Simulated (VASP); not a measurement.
## Puckered GeS monolayer in VASP

How does puckered GeS monolayer behave as a surface?

Calculated with VASP 6.6.1; PBE with D3(BJ); plane waves and PAW (Ge, S).

Report form: the programs' logs are mostly left out.

## 1. Set-up

The cell holds 4 atoms: 2 Ge and 2 S. Cell: a = 4.470 Å, b = 3.670 Å, c = 20.440 Å, α = 90.0°, β = 90.0°, γ = 90.0°. Vacuum lies along c.

## 2. Relaxing the slab

The sheet's cell relaxes in its plane with the atoms, while the vacuum is kept.

INCAR reads:

```
SYSTEM = GeS
PREC = Normal
ENCUT = 400
EDIFF = 1E-05
NELM = 120
ISMEAR = -1
SIGMA = 0.05
LREAL = .FALSE.
ALGO = Fast
GGA = PE
IVDW = 12
NBANDS = 16
LORBIT = 11
LWAVE = .FALSE.
LCHARG = .FALSE.
KPAR = 2
IBRION = 2
NSW = 40
ISIF = 3
EDIFFG = -0.02
POTIM = 0.4
IDIPOL = 3
LDIPOL = .TRUE.
DIPOL = 0.5 0.5 0.5
LATTICE_CONSTRAINTS = .TRUE. .TRUE. .FALSE.
```

POSCAR reads:

```
GeS
1.0
    4.4700000000      0.0000000000      0.0000000000
    0.0000000000      3.6700000000      0.0000000000
    0.0000000000      0.0000000000     20.4400000000
Ge S
2 2
Direct
    0.0600000000      0.0000000000      0.4403131115
    0.5600000000      0.5000000000      0.5596868885
    0.4400000000      0.5000000000      0.4452054795
    0.9400000000      0.0000000000      0.5547945205
```

KPOINTS reads:

```
Automatic mesh
0
Gamma
8 8 1
0 0 0
```

The projector-augmented-wave data sets are Ge and S (PBE family, release 64).

The run is started by

```bash
$ mpirun -np 2 vasp_std
```

Run time: 76 s. Hardware: 2 MPI ranks of Intel Xeon Platinum 8559C (Emerald Rapids), shared host; peak memory 0.52 GiB.

The gap is read on the k-mesh alone, so it is an upper bound where the band edges lie off the mesh. The data set Ge keeps the semicore shell frozen, which is cheaper and a little less accurate. The run keeps the 4 symmetry operations of its start, so it cannot find a distortion of lower symmetry.

Step by step:

| step | energy less that of the first step (eV) | largest force (eV/Å) | pressure (GPa) | volume (Å³) |
| --- | --- | --- | --- | --- |
| 1 | 0.0000 | 0.1655 | -0.28 | 335.32 |
| 2 | -0.0138 | 0.1958 | 0.05 | 328.93 |
| 3 | -0.0142 | 0.2129 | 0.09 | 327.93 |
| 4 | -0.0142 | 0.2201 | 0.12 | 327.47 |
| 5 | -0.0187 | 0.1622 | 0.07 | 326.61 |
| 6 | -0.0251 | 0.1314 | -0.02 | 324.01 |
| 7 | -0.0280 | 0.0840 | -0.08 | 324.71 |
| 8 | -0.0293 | 0.0550 | -0.14 | 325.49 |
| 9 | -0.0310 | 0.0163 | -0.05 | 324.28 |
| 10 | -0.0314 | 0.0478 | 0.03 | 323.15 |
| 11 | -0.0314 | 0.0448 | 0.04 | 323.23 |
| 12 | -0.0317 | 0.0354 | 0.02 | 323.09 |
| 13 | -0.0321 | 0.0156 | 0.00 | 322.67 |

| cell as run | before | after | change |
| --- | --- | --- | --- |
| a (Å) | 4.470 | 4.259 | -4.7 % |
| b (Å) | 3.670 | 3.706 | +1.0 % |

The atoms that moved most (Å, along periodic axes as changes of fractional coordinates times the final cell, across vacuum about the mean position):

| atom | dx | dy | dz | length |
| --- | --- | --- | --- | --- |
| Ge1 | -0.017 | 0.000 | -0.056 | 0.059 |
| Ge2 | -0.017 | 0.000 | 0.056 | 0.059 |
| S3 | 0.017 | 0.000 | 0.030 | 0.035 |
| S4 | 0.017 | 0.000 | -0.030 | 0.035 |

The relaxed structure:

```xyz
4
Lattice="4.2595 0.0000 0.0000 0.0000 3.7062 0.0000 0.0000 0.0000 20.4400" Properties=species:S:1:pos:R:3
Ge    0.2381    0.0000    8.9437
Ge    2.3679    1.8531   11.4963
S     1.8916    1.8531    9.1303
S     4.0213    0.0000   11.3097
```

This step gave:

| Item | Value |
| --- | --- |
| electronic cycles | 79 |
| electrons | 20 |
| free energy (TOTEN) | -19.03 eV |
| Fermi energy | -1.759 eV |
| metallic | no |
| dipole moment | 0, 0, 0 e·Å |
| gap on the k-mesh | 1.569 eV |
| least direct gap on the k-mesh | 1.823 eV |

The run ended after 13 ionic steps, 0.032 eV below its first step, once forces and stress met EDIFFG = -0.02.

## 3. Potential and states of the slab

A static run writes the electrostatic potential without exchange and correlation (LVHAR), which is flat in the vacuum and gives the level to count from. The dipole correction cancels the field that unlike faces would set up across the vacuum.

INCAR reads:

```
SYSTEM = GeS
PREC = Normal
ENCUT = 340
EDIFF = 1E-06
NELM = 120
ISMEAR = -1
SIGMA = 0.05
LREAL = .FALSE.
ALGO = Fast
GGA = PE
IVDW = 12
NBANDS = 24
LORBIT = 11
LWAVE = .FALSE.
LCHARG = .TRUE.
IDIPOL = 3
LDIPOL = .TRUE.
DIPOL = 0.5 0.5 0.5
LVHAR = .TRUE.
LVACPOTAV = .TRUE.
LELF = .TRUE.
NEDOS = 1500
```

POSCAR reads:

```
GeS
1.0
    4.2594519951      0.0000000000      0.0000000000
    0.0000000000      3.7061558040      0.0000000000
    0.0000000000      0.0000000000     20.4400000000
Ge S
2 2
Direct
    0.0559060576      0.0000000000      0.4375605203
    0.5559060576      0.5000000000      0.5624394797
    0.4440939424      0.5000000000      0.4466891669
    0.9440939424      0.0000000000      0.5533108331
```

KPOINTS is that of step 2.

The run is started by

```bash
$ mpirun -np 2 vasp_std
```

Run time: 24 s. Hardware: 2 MPI ranks; peak memory 0.37 GiB.

This step gave:

* electronic cycles: 22
* Fermi energy: -1.757 eV
* vacuum levels: 2.293, 2.293 eV
* ionisation potentials of the upper and lower face: 4.832, 4.832 eV
* electron affinities of the upper and lower face: 3.262, 3.262 eV
* gap on the k-mesh: 1.570 eV
* least direct gap on the k-mesh: 1.824 eV

The density of states has structure finer than the step of the table below, so its rows give means over 1 eV, whole bins alone (the curve runs from -12.0 to 9.44 eV). Peaks (eV: height): total 3.5: 5.52, 6.7: 5.49, 7.9: 7.88, 8.1: 6.72; Ge s -8.0: 2.19, -7.2: 1.09, -6.4: 0.471, -0.6: 0.474; Ge p 2.2: 1.02, 3.5: 1.49, 3.9: 1.21, 4.7: 1.23; S s -7.7: 0.181, -7.2: 0.317, -6.4: 0.207, 2.2: 0.163; S p -3.5: 1.53, -3.2: 1.18, -2.3: 1.56, -0.6: 1.32.

Means over bins of 0.086 eV. The density of states by energy, zero at the valence-band top; means over each step; values in states/eV/cell:

| energy (eV) | total | Ge s | Ge p | S s | S p |
| --- | --- | --- | --- | --- | --- |
| -10 | 0 | 0 | 0 | 0 | 0 |
| -9 | 0.00257 | 0.00125 | 1.5e-5 | 8.4e-6 | 2.8e-4 |
| -8 | 2.37 | 1.11 | 0.0317 | 0.0965 | 0.262 |
| -7 | 0.998 | 0.405 | 0.0151 | 0.113 | 0.113 |
| -6 | 0.499 | 0.184 | 0.00884 | 0.0858 | 0.0590 |
| -5 | 0.806 | 0.0735 | 0.0877 | 0.0343 | 0.201 |
| -4 | 2.46 | 0.0791 | 0.324 | 0.0184 | 0.778 |
| -3 | 2.79 | 0.0565 | 0.346 | 0.0222 | 1.02 |
| -2 | 2.55 | 0.0601 | 0.254 | 0.0128 | 1.06 |
| -1 | 2.82 | 0.351 | 0.343 | 0.0181 | 0.891 |
| 0 | 0.771 | 0.0963 | 0.0720 | 0.00635 | 0.290 |
| 1 | 0.0177 | 8.4e-5 | 0.00483 | 0.00101 | 7.9e-4 |
| 2 | 2.04 | 0.0446 | 0.559 | 0.0913 | 0.131 |
| 3 | 3.46 | 0.0766 | 0.966 | 0.0872 | 0.382 |
| 4 | 3.07 | 0.0601 | 0.834 | 0.0401 | 0.461 |
| 5 | 3.31 | 0.0471 | 0.638 | 0.0259 | 0.473 |
| 6 | 4.28 | 0.0193 | 0.431 | 0.0207 | 0.275 |
| 7 | 4.06 | 0.0143 | 0.216 | 0.0114 | 0.208 |
| 8 | 5.77 | 0.0176 | 0.235 | 0.0155 | 0.140 |

Zero at the Fermi level. Table of planar average of the electrostatic potential by height:

| height (Å) | planar average of the electrostatic potential (eV) |
| --- | --- |
| 0.0 | 4.05 |
| 0.5 | 4.05 |
| 1.0 | 4.05 |
| 1.5 | 4.05 |
| 2.0 | 4.05 |
| 2.5 | 4.05 |
| 3.0 | 4.05 |
| 3.5 | 4.05 |
| 4.0 | 4.05 |
| 4.5 | 4.05 |
| 5.0 | 4.05 |
| 5.5 | 4.05 |
| 6.0 | 4.04 |
| 6.5 | 4.02 |
| 7.0 | 3.91 |
| 7.5 | 3.45 |
| 8.0 | 1.46 |
| 8.5 | -5.78 |
| 9.0 | -12.5 |
| 9.5 | -9.37 |
| 10.0 | 0.272 |
| 10.5 | -0.328 |
| 11.0 | -10.5 |
| 11.5 | -12.1 |
| 12.0 | -4.68 |
| 12.5 | 1.90 |
| 13.0 | 3.55 |
| 13.5 | 3.94 |
| 14.0 | 4.02 |
| 14.5 | 4.04 |
| 15.0 | 4.05 |
| 15.5 | 4.05 |
| 16.0 | 4.05 |
| 16.5 | 4.05 |
| 17.0 | 4.05 |
| 17.5 | 4.05 |
| 18.0 | 4.05 |
| 18.5 | 4.05 |
| 19.0 | 4.05 |
| 19.5 | 4.05 |
| 20.0 | 4.05 |

Density of states in the PAW spheres, an atom over height of the layer and energy from the Fermi level.

Ten even steps from '_' (0.000 states/eV) to '@' (0.721 states/eV), each cell a mean:
```
________
________
________
________
==****==
++****++
==++++==
--====--
..****..
::@@@@::
::****::
--****--
--%%%%--
--****--
..----..
..::::..
________
..____..
________
::....::
..____..
--....--
```
Columns: height of the layer (Å) from 8.9 to 11.5 (not evenly spaced); rows upwards: energy from the Fermi level (eV) from -7.9 to 0.5.

ELF in the ca plane at fractional y = 0.000, with atoms of Ge and S within 0.2 Å of it. It is the smooth field of the valence electrons, not physical close to the nuclei.

Values, 6 rows by 16 columns, each cell a mean:
```
0.00 0.00 0.00 0.00 0.00 0.28 0.81 0.96 0.76 0.73 0.59 0.76 0.19 0.01 0.00 0.00
0.00 0.00 0.00 0.00 0.00 0.02 0.22 0.46 0.26 0.44 0.72 0.39 0.04 0.00 0.00 0.00
0.00 0.00 0.00 0.00 0.00 0.00 0.01 0.03 0.04 0.09 0.20 0.06 0.01 0.00 0.00 0.00
0.00 0.00 0.00 0.00 0.00 0.00 0.03 0.14 0.16 0.05 0.08 0.03 0.00 0.00 0.00 0.00
0.00 0.00 0.00 0.00 0.01 0.05 0.40 0.71 0.53 0.37 0.64 0.39 0.04 0.00 0.00 0.00
0.00 0.00 0.00 0.00 0.01 0.30 0.85 0.95 0.76 0.77 0.79 0.81 0.21 0.09 0.00 0.00
```
Columns run along c (16.0 Å, from fractional 0.05 to 0.83 of the cell), rows up along a (4.3 Å). Atoms in or near the plane, at fractional coordinates: Ge at (0.44, 0.06), S at (0.55, 0.94).

Electrostatic potential energy in the ca plane at fractional y = 0.000, with atoms of Ge and S within 0.2 Å of it. With pseudopotentials it is smooth inside the atoms' cores, unlike the true potential.

Ten even steps from '0' (-34 eV) to '9' (2 eV), each cell a mean:
```
99999999999999999998301047400006999999999999
99999999999999999999754688600027999999999999
99999999999999999999988899864478999999999999
99999999999999999999999999998899999999999999
99999999999999999999999999999999999999999999
99999999999999999999999999999999999999999999
99999999999999999999988899999999999999999999
99999999999999999999866789999999999999999999
99999999999999999998400158988899999999999999
99999999999999999996147127752269999999999999
99999999999999999996159227500017999999999999
```
Columns run along c (16.0 Å, from fractional 0.05 to 0.83 of the cell; values clipped at the 3rd and 97th percentile), rows up along a (4.3 Å). Atoms in or near the plane, at fractional coordinates: Ge at (0.44, 0.06), S at (0.55, 0.94).

Valence density in the ca plane at fractional y = 0.000, with atoms of Ge and S within 0.2 Å of it. It is the smooth field of the valence electrons, not physical close to the nuclei.

Values in units of 1e-1 e/Å³, 6 rows by 16 columns, each cell a mean:
```
0.0 0.0 0.0 0.0 0.0 0.0 0.5 3.1 3.1 6.4 6.9 5.1 0.2 0.0 0.0 0.0
0.0 0.0 0.0 0.0 0.0 0.0 0.2 0.9 1.1 2.3 6.1 1.9 0.1 0.0 0.0 0.0
0.0 0.0 0.0 0.0 0.0 0.0 0.1 0.3 0.5 0.6 1.1 0.5 0.1 0.0 0.0 0.0
0.0 0.0 0.0 0.0 0.0 0.0 0.1 0.8 1.1 0.5 0.5 0.3 0.0 0.0 0.0 0.0
0.0 0.0 0.0 0.0 0.0 0.0 0.4 2.4 2.4 1.7 2.9 1.0 0.1 0.0 0.0 0.0
0.0 0.0 0.0 0.0 0.0 0.0 0.8 3.1 1.9 5.9 9.3 4.2 0.2 0.0 0.0 0.0
```
Columns run along c (16.0 Å, from fractional 0.05 to 0.83 of the cell), rows up along a (4.3 Å). Atoms in or near the plane, at fractional coordinates: Ge at (0.44, 0.06), S at (0.55, 0.94).

The map of layer states is cut here 0.5 eV above the Fermi level, so it leaves out the states above that.

The vacuum level lies 4.83 eV above the highest filled level at the upper face; both faces agree, as the slab has next to no dipole.

The program found no field-free point at its default tolerance, but its printed level agrees with the flat part of the planar average.

## 4. The slab in a field, field -0.1

A field across the slab, with the atoms held, gives the electronic response: the dipole changes linearly with the field, and the energy has a linear term from the slab's own dipole and a quadratic one from its polarisability.

INCAR reads:

```
SYSTEM = GeS
PREC = Normal
ENCUT = 340
EDIFF = 1E-06
NELM = 120
ISMEAR = -1
SIGMA = 0.05
LREAL = .FALSE.
ALGO = Fast
GGA = PE
IVDW = 12
NBANDS = 16
LORBIT = 11
LWAVE = .FALSE.
LCHARG = .FALSE.
KPAR = 2
IDIPOL = 3
LDIPOL = .TRUE.
DIPOL = 0.5 0.5 0.5
EFIELD = -0.1
LVHAR = .TRUE.
```

POSCAR is that of step 3.

KPOINTS is that of step 3.

The run is started by

```bash
$ mpirun -np 2 vasp_std
```

Elapsed: 17 s, on 2 MPI ranks; peak memory 0.43 GiB.

This step gave:

```yaml
electronic_cycles: 23
fermi_energy: -1.758 eV
dipole_moment: 0, 0, -0.04255 e·Å
least_direct_gap_on_the_k_mesh: 1.823 eV
```

Zero at the Fermi level. Table of planar average of the electrostatic potential by height:

height (Å), planar average of the electrostatic potential (eV) and a bar from the least value:
```
      0.0        4.1 #############################
      0.5        3.3 ###########################
      1.0        3.4 ############################
      1.5        3.4 ############################
      2.0        3.5 ############################
      2.5        3.5 ############################
      3.0        3.6 ############################
      3.5        3.6 ############################
      4.0        3.7 ############################
      4.5        3.7 ############################
      5.0        3.8 ############################
      5.5        3.8 ############################
      6.0        3.9 ############################
      6.5        3.9 ############################
      7.0        3.8 ############################
      7.5        3.4 ############################
      8.0        1.4 ########################
      8.5       -5.8 ############
      9.0      -12.5 
      9.5       -9.4 #####
     10.0        0.3 ######################
     10.5       -0.3 #####################
     11.0      -10.5 ###
     11.5      -12.1 #
     12.0       -4.7 ##############
     12.5        1.9 #########################
     13.0        3.6 ############################
     13.5        4.0 #############################
     14.0        4.2 #############################
     14.5        4.2 #############################
     15.0        4.3 #############################
     15.5        4.3 #############################
     16.0        4.4 #############################
     16.5        4.4 #############################
     17.0        4.5 #############################
     17.5        4.5 ##############################
     18.0        4.6 ##############################
     18.5        4.6 ##############################
     19.0        4.7 ##############################
     19.5        4.7 ##############################
     20.0        4.8 ##############################
```

VASP counts the dipole in electrons times Å, so a positive number points the physical dipole along −c. A positive EFIELD is likewise a physical field along −c.

Energy at zero smearing: -19.02776 eV.

## 5. The slab in a field, field 0.1

Edit INCAR of step 4 so:

```diff
@@ -19,3 +19,3 @@
 DIPOL = 0.5 0.5 0.5
-EFIELD = -0.1
+EFIELD = 0.1
 LVHAR = .TRUE.
```

POSCAR is that of step 4.

KPOINTS is that of step 4.

The run is started by

```bash
$ mpirun -np 2 vasp_std
```

Wall time 21 s (2 MPI ranks); peak memory 0.42 GiB; 40 s of CPU time.

Numbers from this step:

```
electronic cycles : 22
dipole moment     : 0, 0, 0.04256 e·Å
```

Zero at the Fermi level. The planar average of the electrostatic potential by height:

| height (Å) | planar average of the electrostatic potential (eV) |
| --- | --- |
| 0.0 | 4.05 |
| 0.5 | 4.78 |
| 1.0 | 4.73 |
| 1.5 | 4.68 |
| 2.0 | 4.63 |
| 2.5 | 4.58 |
| 3.0 | 4.53 |
| 3.5 | 4.48 |
| 4.0 | 4.43 |
| 4.5 | 4.38 |
| 5.0 | 4.33 |
| 5.5 | 4.28 |
| 6.0 | 4.22 |
| 6.5 | 4.15 |
| 7.0 | 4.00 |
| 7.5 | 3.49 |
| 8.0 | 1.48 |
| 8.5 | -5.77 |
| 9.0 | -12.5 |
| 9.5 | -9.36 |
| 10.0 | 0.273 |
| 10.5 | -0.329 |
| 11.0 | -10.5 |
| 11.5 | -12.1 |
| 12.0 | -4.69 |
| 12.5 | 1.88 |
| 13.0 | 3.50 |
| 13.5 | 3.85 |
| 14.0 | 3.89 |
| 14.5 | 3.86 |
| 15.0 | 3.82 |
| 15.5 | 3.77 |
| 16.0 | 3.72 |
| 16.5 | 3.67 |
| 17.0 | 3.62 |
| 17.5 | 3.57 |
| 18.0 | 3.52 |
| 18.5 | 3.47 |
| 19.0 | 3.42 |
| 19.5 | 3.37 |
| 20.0 | 3.32 |

Energy at zero smearing: -19.02776 eV.

## 6. Putting the energies together

This step: slab, PBE + D3(BJ); plane waves and PAW (VASP 6.6.1).

This step runs nothing: it gathers the runs above.

This step gave:

| Property | Result |
| --- | --- |
| polarisability per area of the slab or monolayer | 0.3882 Å |
| ionisation potential at the upper face | 4.832 eV |

VASP counts both for electrons: a positive EFIELD is a field along -c, and a positive dipole, in electrons times A, points along -c. Field, by row:

| EFIELD (eV/Å) | dipole along z (e Å) | energy change (eV) |
| --- | --- | --- |
| -0.1 | -0.04255 | -0.002127 |
| 0 | 0 | 0 |
| 0.1 | 0.04256 | -0.002126 |

The polarisability is the slope of the dipole against the field, as a volume for each unit of area.

## 7. What came out

```yaml
ionisation_potential_of_the_clean_slab: 4.83 eV
polarisability_per_area_of_the_slab_or_monolayer: 0.388 Å
```

**Reading.** The ionisation potential is 4.83 eV at both faces. The atom that ends on top (Ge) moved outwards by 0.06 Å, counted from the mean of all atoms. Semilocal band edges put the ionisation potential too low and the gap too small. The slab has a gap, so the level below the vacuum is counted from the highest filled level.

[Lines on the potential files, build, host, timing and source positions are cut from VASP's logs without a mark.]

[Logs are printed without paths, hosts, clocks, repeated set-up lines and the standing remarks that a program may print on its own settings, such as how far it seeks lower states.]

[Hosts, paths, dates, database ids (printed as entryN), source tags and the programs' standing remarks are cut or masked in the printed files.]

[Runs that stopped without an error message from VASP are left out.]

[In band tables of VASP the shares of atoms and orbitals are scaled to a sum of 1 inside the atoms' spheres.]
